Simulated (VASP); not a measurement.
OSZICAR of a VASP run on BaTiO$_{3}$ (perovskite, set up in the tetragonal space group):

**OSZICAR**
```
       N       E                     dE             d eps       ncg     rms          rms(c)
DAV:   1     0.506316269308E+03    0.50632E+03   -0.24105E+04  1920   0.210E+03
DAV:   2     0.104616297389E+02   -0.49585E+03   -0.48697E+03  2264   0.543E+02
DAV:   3    -0.471512103660E+02   -0.57613E+02   -0.55522E+02  2840   0.163E+02
DAV:   4    -0.497481893201E+02   -0.25970E+01   -0.25958E+01  2720   0.325E+01
DAV:   5    -0.498269927057E+02   -0.78803E-01   -0.78800E-01  2720   0.467E+00    0.270E+01
DAV:   6    -0.391702169178E+02    0.10657E+02   -0.67238E+01  2760   0.834E+01    0.109E+01
DAV:   7    -0.393166534517E+02   -0.14644E+00   -0.84079E+00  2336   0.223E+01    0.751E+00
DAV:   8    -0.392957807869E+02    0.20873E-01   -0.12355E+00  2568   0.115E+01    0.211E+00
DAV:   9    -0.392822399988E+02    0.13541E-01   -0.24632E-01  2472   0.467E+00    0.845E-01
DAV:  10    -0.392859025658E+02   -0.36626E-02   -0.12009E-01  2352   0.241E+00    0.842E-01
DAV:  11    -0.392776805421E+02    0.82220E-02   -0.61982E-02  2760   0.197E+00    0.164E-01
DAV:  12    -0.392775202328E+02    0.16031E-03   -0.21220E-03  2248   0.466E-01    0.625E-02
DAV:  13    -0.392775442654E+02   -0.24033E-04   -0.13463E-03  2784   0.305E-01    0.659E-02
DAV:  14    -0.392774952027E+02    0.49063E-04   -0.25201E-04  2704   0.133E-01    0.102E-02
DAV:  15    -0.392774949273E+02    0.27538E-06   -0.13156E-05  2288   0.235E-02    0.556E-03
DAV:  16    -0.392774946106E+02    0.31670E-06   -0.28740E-06  1840   0.144E-02
   1 F= -.23226993E+02 E0= -.23226993E+02  d E =-.232270E+02
       N       E                     dE             d eps       ncg     rms          rms(c)
DAV:   1    -0.419667562314E+02   -0.26893E+01   -0.18535E+02  2384   0.141E+02    0.243E+01
DAV:   2    -0.371106305696E+02    0.48561E+01   -0.15970E+01  2520   0.400E+01    0.895E+00
DAV:   3    -0.361766005358E+02    0.93403E+00   -0.50970E+00  2880   0.201E+01    0.199E+00
DAV:   4    -0.362300742930E+02   -0.53474E-01   -0.73530E-01  2584   0.688E+00    0.782E-01
DAV:   5    -0.362759703942E+02   -0.45896E-01   -0.91318E-02  2848   0.184E+00    0.892E-01
DAV:   6    -0.363063537565E+02   -0.30383E-01   -0.45592E-02  2328   0.139E+00    0.419E-01
DAV:   7    -0.363130519909E+02   -0.66982E-02   -0.26559E-02  2952   0.957E-01    0.115E-01
DAV:   8    -0.363134791276E+02   -0.42714E-03   -0.26332E-03  2520   0.407E-01    0.781E-02
DAV:   9    -0.363135679985E+02   -0.88871E-04   -0.40445E-04  2208   0.161E-01    0.173E-02
DAV:  10    -0.363135675228E+02    0.47567E-06   -0.19175E-05  2152   0.375E-02    0.529E-03
DAV:  11    -0.363135687018E+02   -0.11789E-05   -0.35356E-06  2136   0.133E-02    0.577E-03
DAV:  12    -0.363135689015E+02   -0.19971E-06   -0.13763E-06  1408   0.947E-03
   2 F= -.22593440E+02 E0= -.22593440E+02  d E =0.633553E+00
       N       E                     dE             d eps       ncg     rms          rms(c)
DAV:   1    -0.413099123435E+02   -0.49963E+01   -0.89591E+01  2264   0.109E+02    0.167E+01
DAV:   2    -0.391214913901E+02    0.21884E+01   -0.10045E+01  2200   0.331E+01    0.623E+00
DAV:   3    -0.386807772427E+02    0.44071E+00   -0.36296E+00  2240   0.121E+01    0.217E+00
DAV:   4    -0.386461723491E+02    0.34605E-01   -0.67548E-01  2888   0.613E+00    0.118E+00
DAV:   5    -0.386639669387E+02   -0.17795E-01   -0.52970E-02  2688   0.173E+00    0.837E-01
DAV:   6    -0.386886665760E+02   -0.24700E-01   -0.53181E-02  2936   0.128E+00    0.551E-01
DAV:   7    -0.386951117623E+02   -0.64452E-02   -0.12048E-02  2656   0.702E-01    0.174E-01
DAV:   8    -0.386958210693E+02   -0.70931E-03   -0.22716E-03  2696   0.293E-01    0.559E-02
DAV:   9    -0.386958576458E+02   -0.36576E-04   -0.20892E-04  2296   0.103E-01    0.125E-02
DAV:  10    -0.386958639839E+02   -0.63381E-05   -0.15404E-05  2464   0.314E-02    0.479E-03
DAV:  11    -0.386958637760E+02    0.20783E-06   -0.66754E-07  1392   0.659E-03
   3 F= -.23352601E+02 E0= -.23352601E+02  d E =-.125608E+00
       N       E                     dE             d eps       ncg     rms          rms(c)
DAV:   1    -0.386710457485E+02    0.24818E-01   -0.20773E-02  2352   0.155E+00    0.246E-01
DAV:   2    -0.386704894456E+02    0.55630E-03   -0.20535E-03  2328   0.455E-01    0.898E-02
DAV:   3    -0.386703876906E+02    0.10175E-03   -0.67293E-04  2440   0.178E-01    0.166E-02
DAV:   4    -0.386703935287E+02   -0.58381E-05   -0.11144E-04  2480   0.569E-02    0.161E-02
DAV:   5    -0.386703970981E+02   -0.35694E-05   -0.80219E-06  2712   0.240E-02    0.113E-02
DAV:   6    -0.386704038070E+02   -0.67089E-05   -0.95713E-06  2592   0.182E-02    0.534E-03
DAV:   7    -0.386704057331E+02   -0.19262E-05   -0.28255E-06  2160   0.978E-03    0.151E-03
DAV:   8    -0.386704059957E+02   -0.26257E-06   -0.29199E-07  1096   0.448E-03
   4 F= -.23352804E+02 E0= -.23352804E+02  d E =-.125811E+00
       N       E                     dE             d eps       ncg     rms          rms(c)
DAV:   1    -0.386561508489E+02    0.14255E-01   -0.65651E-03  2352   0.875E-01    0.138E-01
DAV:   2    -0.386559745877E+02    0.17626E-03   -0.64774E-04  2320   0.256E-01    0.502E-02
DAV:   3    -0.386559429934E+02    0.31594E-04   -0.21230E-04  2424   0.100E-01    0.944E-03
DAV:   4    -0.386559451663E+02   -0.21730E-05   -0.35198E-05  2528   0.328E-02    0.908E-03
DAV:   5    -0.386559464899E+02   -0.13236E-05   -0.23172E-06  1784   0.136E-02    0.610E-03
DAV:   6    -0.386559490328E+02   -0.25429E-05   -0.39049E-06  2104   0.109E-02    0.331E-03
DAV:   7    -0.386559497859E+02   -0.75308E-06   -0.68745E-07  1144   0.533E-03
   5 F= -.23352773E+02 E0= -.23352773E+02  d E =-.125780E+00
       N       E                     dE             d eps       ncg     rms          rms(c)
DAV:   1    -0.386902056773E+02   -0.34257E-01   -0.42165E-02  2568   0.241E+00    0.322E-01
DAV:   2    -0.386893329963E+02    0.87268E-03   -0.39974E-03  2456   0.608E-01    0.116E-01
DAV:   3    -0.386891584669E+02    0.17453E-03   -0.11395E-03  2400   0.231E-01    0.219E-02
DAV:   4    -0.386891634359E+02   -0.49690E-05   -0.18853E-04  2680   0.786E-02    0.213E-02
DAV:   5    -0.386891680246E+02   -0.45888E-05   -0.12269E-05  2896   0.312E-02    0.145E-02
DAV:   6    -0.386891752012E+02   -0.71766E-05   -0.14494E-05  2808   0.211E-02    0.805E-03
DAV:   7    -0.386891763902E+02   -0.11889E-05   -0.52707E-06  2696   0.145E-02    0.162E-03
DAV:   8    -0.386891762885E+02    0.10171E-06   -0.30237E-07  1096   0.441E-03
   6 F= -.23352708E+02 E0= -.23352708E+02  d E =0.654725E-04
       N       E                     dE             d eps       ncg     rms          rms(c)
DAV:   1    -0.386693400640E+02    0.19836E-01   -0.15714E-02  2544   0.147E+00    0.196E-01
DAV:   2    -0.386690124861E+02    0.32758E-03   -0.14934E-03  2448   0.371E-01    0.705E-02
DAV:   3    -0.386689485234E+02    0.63963E-04   -0.42028E-04  2400   0.142E-01    0.130E-02
DAV:   4    -0.386689524897E+02   -0.39663E-05   -0.71034E-05  2616   0.477E-02    0.131E-02
DAV:   5    -0.386689551528E+02   -0.26631E-05   -0.44157E-06  2488   0.189E-02    0.881E-03
DAV:   6    -0.386689597354E+02   -0.45826E-05   -0.59968E-06  2448   0.134E-02    0.493E-03
DAV:   7    -0.386689613760E+02   -0.16406E-05   -0.18254E-06  1880   0.875E-03    0.764E-04
DAV:   8    -0.386689614978E+02   -0.12179E-06   -0.22540E-07   984   0.320E-03
   7 F= -.23352817E+02 E0= -.23352817E+02  d E =-.436420E-04
```

Which electronic solver shows in the log?

It is blocked Davidson (ALGO = Normal, or the opening steps of other solvers). The INCAR had ALGO = Normal.

Can the final energy be trusted as converged?

Self-consistency was reached. It stopped with EDIFF = 1E-6, NELM = 100, NSW = 40 and EDIFFG = -0.02 after 7 ionic steps (PBE GGA, plane waves, VASP's PBE PAW potentials (set 64)). Energy and stress use the plane-wave basis of the starting cell.

The compound is BaTiO3, set up as the tetragonal perovskite (P4mm). This run relaxes it under an external pressure of 45 GPa, where the cell ends practically cubic (a and c both 3.792 Å) and the polar distortion is almost gone. Symmetry was kept, so distortions that lower it aren't found.
